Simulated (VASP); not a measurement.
These are PBEsol GGA, VASP's PBE PAW potentials (set 64) (plane waves; VASP) values and carry that method's errors.

The input files of a VASP run:

**POSCAR**
```
TiO2
1
   -1.9254227289     1.9254227289     4.8592688215
    1.9254227289    -1.9254227289     4.8592688215
    1.9254227289     1.9254227289    -4.8592688215
Ti O
2 4
Direct
  0.7500000000   0.2500000000   0.5000000000
  0.0000000000   0.0000000000   0.0000000000
  0.5419572369   0.0419572369   0.5000000000
  0.7919572369   0.7919572369   0.0000000000
  0.2080427631   0.2080427631   0.0000000000
  0.9580427631   0.4580427631   0.5000000000
```

INCAR:
```
SYSTEM = TiO2
PREC = Accurate; ENCUT = 620; LREAL = .False.
LASPH = .True.
EDIFF = 1E-6; NELM = 100; ALGO = Normal
LMAXMIX = 4
ISMEAR = 0; SIGMA = 0.05
GGA = PS
IBRION = 2; NSW = 40; ISIF = 4
EDIFFG = -0.005
LWAVE = .False.; LCHARG = .False.
```

KPOINTS:
```
Automatic
0
gamma
  9 9 9
```

POTCAR, in this order: Ti_sv O (PBE.64 set). Program: vasp_std.

Output of the run:

File OSZICAR:
```
       N       E                     dE             d eps       ncg     rms          rms(c)
DAV:   1     0.719728349424E+03    0.71973E+03   -0.27502E+04  4200   0.221E+03
DAV:   2     0.627837493690E+02   -0.65694E+03   -0.63696E+03  4440   0.607E+02
DAV:   3    -0.666753801857E+02   -0.12946E+03   -0.12621E+03  6512   0.226E+02
DAV:   4    -0.726219329626E+02   -0.59466E+01   -0.59389E+01  5912   0.534E+01
DAV:   5    -0.728736810911E+02   -0.25175E+00   -0.25167E+00  5976   0.883E+00    0.308E+01
DAV:   6    -0.569095030087E+02    0.15964E+02   -0.11813E+02  5464   0.101E+02    0.125E+01
DAV:   7    -0.562709317973E+02    0.63857E+00   -0.18998E+01  5532   0.335E+01    0.760E+00
DAV:   8    -0.562930248914E+02   -0.22093E-01   -0.50429E+00  5444   0.206E+01    0.444E+00
DAV:   9    -0.560755946062E+02    0.21743E+00   -0.21014E+00  5668   0.125E+01    0.119E+00
DAV:  10    -0.560840532849E+02   -0.84587E-02   -0.13431E-01  5244   0.276E+00    0.310E-01
DAV:  11    -0.560826813352E+02    0.13719E-02   -0.11661E-02  5080   0.716E-01    0.732E-02
DAV:  12    -0.560828615155E+02   -0.18018E-03   -0.98671E-04  6152   0.259E-01    0.101E-01
DAV:  13    -0.560827686501E+02    0.92865E-04   -0.64350E-04  5916   0.205E-01    0.107E-02
DAV:  14    -0.560827722396E+02   -0.35895E-05   -0.31312E-05  5784   0.466E-02    0.679E-03
DAV:  15    -0.560827721385E+02    0.10114E-06   -0.17266E-06  3212   0.118E-02
   1 F= -.56082772E+02 E0= -.56082772E+02  d E =-.560828E+02
       N       E                     dE             d eps       ncg     rms          rms(c)
DAV:   1    -0.560898578245E+02   -0.70856E-02   -0.57156E+00  4216   0.151E+01    0.379E-01
DAV:   2    -0.560976959502E+02   -0.78381E-02   -0.99276E-02  4808   0.227E+00    0.277E-01
DAV:   3    -0.560967029404E+02    0.99301E-03   -0.30463E-03  5864   0.403E-01    0.162E-01
DAV:   4    -0.560963096481E+02    0.39329E-03   -0.16988E-03  4792   0.358E-01    0.311E-02
DAV:   5    -0.560963258573E+02   -0.16209E-04   -0.36058E-04  4688   0.164E-01    0.205E-02
DAV:   6    -0.560963234761E+02    0.23811E-05   -0.17020E-05  5764   0.316E-02    0.924E-03
DAV:   7    -0.560963232803E+02    0.19580E-06   -0.80607E-06  4656   0.202E-02
   2 F= -.56096323E+02 E0= -.56096323E+02  d E =-.135511E-01
       N       E                     dE             d eps       ncg     rms          rms(c)
DAV:   1    -0.560964057723E+02   -0.82296E-04   -0.10837E+00  4200   0.660E+00    0.170E-01
DAV:   2    -0.560978798544E+02   -0.14741E-02   -0.18802E-02  4800   0.987E-01    0.122E-01
DAV:   3    -0.560976894736E+02    0.19038E-03   -0.58963E-04  5900   0.184E-01    0.739E-02
DAV:   4    -0.560976143400E+02    0.75134E-04   -0.33452E-04  4792   0.156E-01    0.130E-02
DAV:   5    -0.560976176365E+02   -0.32965E-05   -0.67808E-05  4640   0.657E-02    0.955E-03
DAV:   6    -0.560976170731E+02    0.56348E-06   -0.31357E-06  4076   0.157E-02
   3 F= -.56097617E+02 E0= -.56097617E+02  d E =-.148449E-01
       N       E                     dE             d eps       ncg     rms          rms(c)
DAV:   1    -0.561192098405E+02   -0.21592E-01   -0.27616E+00  4200   0.150E+01    0.980E-01
DAV:   2    -0.561123531580E+02    0.68567E-02   -0.11779E-01  4736   0.287E+00    0.557E-01
DAV:   3    -0.561054710453E+02    0.68821E-02   -0.15440E-02  5084   0.122E+00    0.845E-02
DAV:   4    -0.561055483733E+02   -0.77328E-04   -0.26469E-03  5284   0.460E-01    0.544E-02
DAV:   5    -0.561055252535E+02    0.23120E-04   -0.17478E-04  5536   0.117E-01    0.219E-02
DAV:   6    -0.561055261358E+02   -0.88229E-06   -0.21090E-05  5500   0.433E-02    0.515E-03
DAV:   7    -0.561055266878E+02   -0.55199E-06   -0.25206E-06  3812   0.138E-02
   4 F= -.56105527E+02 E0= -.56105527E+02  d E =-.790961E-02
       N       E                     dE             d eps       ncg     rms          rms(c)
DAV:   1    -0.561768935148E+02   -0.71367E-01   -0.13450E+01  4200   0.331E+01    0.215E+00
DAV:   2    -0.561445085986E+02    0.32385E-01   -0.57671E-01  4712   0.612E+00    0.123E+00
DAV:   3    -0.561125931360E+02    0.31915E-01   -0.84965E-02  5140   0.273E+00    0.325E-01
DAV:   4    -0.561114457310E+02    0.11474E-02   -0.16058E-02  5680   0.110E+00    0.951E-02
DAV:   5    -0.561114388086E+02    0.69224E-05   -0.52276E-04  5408   0.191E-01    0.494E-02
DAV:   6    -0.561114386229E+02    0.18568E-06   -0.92889E-05  5604   0.881E-02    0.106E-02
DAV:   7    -0.561114420020E+02   -0.33791E-05   -0.10112E-05  5248   0.253E-02    0.455E-03
DAV:   8    -0.561114420934E+02   -0.91357E-07   -0.60755E-07  2684   0.734E-03
   5 F= -.56111442E+02 E0= -.56111442E+02  d E =-.138250E-01
       N       E                     dE             d eps       ncg     rms          rms(c)
DAV:   1    -0.561124807098E+02   -0.10387E-02   -0.19872E-01  4216   0.403E+00    0.260E-01
DAV:   2    -0.561120192149E+02    0.46149E-03   -0.83557E-03  4740   0.773E-01    0.148E-01
DAV:   3    -0.561115348801E+02    0.48433E-03   -0.10551E-03  5080   0.319E-01    0.171E-02
DAV:   4    -0.561115438257E+02   -0.89456E-05   -0.14121E-04  5172   0.108E-01    0.118E-02
DAV:   5    -0.561115432014E+02    0.62435E-06   -0.83446E-06  5500   0.254E-02
   6 F= -.56111543E+02 E0= -.56111543E+02  d E =-.139261E-01
       N       E                     dE             d eps       ncg     rms          rms(c)
DAV:   1    -0.561115057443E+02    0.38081E-04   -0.14332E-01  4216   0.251E+00    0.786E-02
DAV:   2    -0.561116561045E+02   -0.15036E-03   -0.26096E-03  4800   0.387E-01    0.526E-02
DAV:   3    -0.561116048224E+02    0.51282E-04   -0.99313E-05  5560   0.925E-02    0.270E-02
DAV:   4    -0.561115947849E+02    0.10038E-04   -0.53209E-05  5264   0.628E-02    0.659E-03
DAV:   5    -0.561115949935E+02   -0.20867E-06   -0.81864E-06  4616   0.231E-02
   7 F= -.56111595E+02 E0= -.56111595E+02  d E =-.517921E-04
       N       E                     dE             d eps       ncg     rms          rms(c)
DAV:   1    -0.561116144126E+02   -0.19628E-04   -0.19854E-02  4216   0.933E-01    0.294E-02
DAV:   2    -0.561116341709E+02   -0.19758E-04   -0.35653E-04  4772   0.144E-01    0.198E-02
DAV:   3    -0.561116264709E+02    0.77000E-05   -0.13735E-05  5392   0.349E-02    0.936E-03
DAV:   4    -0.561116252644E+02    0.12065E-05   -0.68605E-06  4128   0.223E-02    0.237E-03
DAV:   5    -0.561116252907E+02   -0.26254E-07   -0.10272E-06  2424   0.976E-03
   8 F= -.56111625E+02 E0= -.56111625E+02  d E =-.820893E-04
```

**OUTCAR**
```
------------------------ aborting loop because EDIFF is reached ----------------------------------------
  FORCE on cell =-STRESS in cart. coord.  units (eV):
  Direction    XX          YY          ZZ          XY          YZ          ZX
  --------------------------------------------------------------------------------------
  Total       -4.3732530     -4.3732530     -4.3749093      0.0000000      0.0000000      0.0000000
  in kB      -97.2371175    -97.2371175    -97.2739457      0.0000000      0.0000000      0.0000000
  external PRESSURE =     -97.2493935 kB  Pullay stress =       0.0000000 kB
  volume of cell :       72.06
      direct lattice vectors                 reciprocal lattice vectors
    -1.906210618  1.906210618  4.957712578     0.000000000  0.262300501  0.100852962
     1.906210618 -1.906210618  4.957712578     0.262300501  0.000000000  0.100852962
     1.906210618  1.906210618 -4.957712578     0.262300501  0.262300501  0.000000000
 POSITION                                       TOTAL-FORCE (eV/Angst)
 -----------------------------------------------------------------------------------
      0.00000      1.90621      2.47886        -0.000000     -0.000000     -0.000000
      0.00000      0.00000      0.00000        -0.000000     -0.000000     -0.000000
      0.00000      1.90621      0.46242        -0.000000      0.000000     -0.000048
      0.00000      0.00000      7.89899         0.000000     -0.000000     -0.000048
      0.00000      0.00000      2.01644         0.000000     -0.000000      0.000048
     -0.00000      1.90621      4.49529        -0.000000      0.000000      0.000048
 -----------------------------------------------------------------------------------
    total drift:                                0.000000     -0.000000      0.000000
  FREE ENERGIE OF THE ION-ELECTRON SYSTEM (eV)
  ---------------------------------------------------
  free  energy   TOTEN  =       -56.1116252907 eV

  energy  without entropy=      -56.1116252907  energy(sigma->0) =      -56.11162529

 reached required accuracy - stopping structural energy minimisation
```
(Selected blocks of OUTCAR.)

### CONTCAR
```
TiO2
   1.00000000000000
    -1.9062106183636316    1.9062106183636316    4.9577125780362348
     1.9062106183636316   -1.9062106183636316    4.9577125780362348
     1.9062106183636316    1.9062106183636316   -4.9577125780362348
  Ti              O
     2     4
Direct
     0.7500000000000000    0.2500000000000000    0.5000000000000000
     0.0000000000000000    0.0000000000000000    0.0000000000000000
     0.5466365117143337    0.0466365117143338    0.5000000000000000
     0.7966365117143337    0.7966365117143337    0.0000000000000000
     0.2033634882856662    0.2033634882856662    0.0000000000000000
     0.9533634882856663    0.4533634882856662    0.5000000000000000
```

### OUTCAR
```
 val. band max:        2.7225483814   @ k =  -0.4444   0.4444   0.0000

 cond. band min:       4.8431748250   @ k =   0.0000   0.0000   0.0000


 Fermi energy:         2.9770957562

 k-point     1 :       0.0000    0.0000    0.0000
  band No.  band energies     occupation
      1     -53.4942      2.00000
      2     -53.4503      2.00000
      3     -30.0095      2.00000
      4     -29.8038      2.00000
      5     -29.8038      2.00000
      6     -29.7503      2.00000
      7     -29.7503      2.00000
      8     -29.6859      2.00000
      9     -14.6215      2.00000
     10     -13.5773      2.00000
     11     -13.5468      2.00000
     12     -13.1124      2.00000
     13      -1.1282      2.00000
     14      -1.0808      2.00000
     15      -1.0808      2.00000
     16      -0.5890      2.00000
     17       0.8102      2.00000
     18       0.8146      2.00000
     19       0.8146      2.00000
     20       1.9367      2.00000
     21       1.9367      2.00000
     22       1.9553      2.00000
     23       2.3995      2.00000
     24       2.3995      2.00000
     25       4.8432      0.00000
     26       5.4563      0.00000
     27       6.7500      0.00000
     28       6.7579      0.00000

 k-point     2 :       0.1111    0.0000    0.0000
  band No.  band energies     occupation
      1     -53.4930      2.00000
      2     -53.4510      2.00000
      3     -30.0062      2.00000
      4     -29.8169      2.00000
      5     -29.8046      2.00000
      6     -29.7562      2.00000
      7     -29.7488      2.00000
      8     -29.6869      2.00000
      9     -14.5605      2.00000
     10     -13.5650      2.00000
     11     -13.5116      2.00000
     12     -13.1050      2.00000
     13      -1.2565      2.00000
     14      -1.1174      2.00000
     15      -1.0712      2.00000
     16      -0.5929      2.00000
     17       0.7760      2.00000
     18       0.7965      2.00000
     19       0.9039      2.00000
     20       1.6776      2.00000
...
```

The compound is TiO2 in the anatase structure, one of several forms; rutile is the usual stable one. This cell is one point of a volume scan, at 1.06 of the reference volume. Symmetry was kept, so distortions that lower it aren't found.
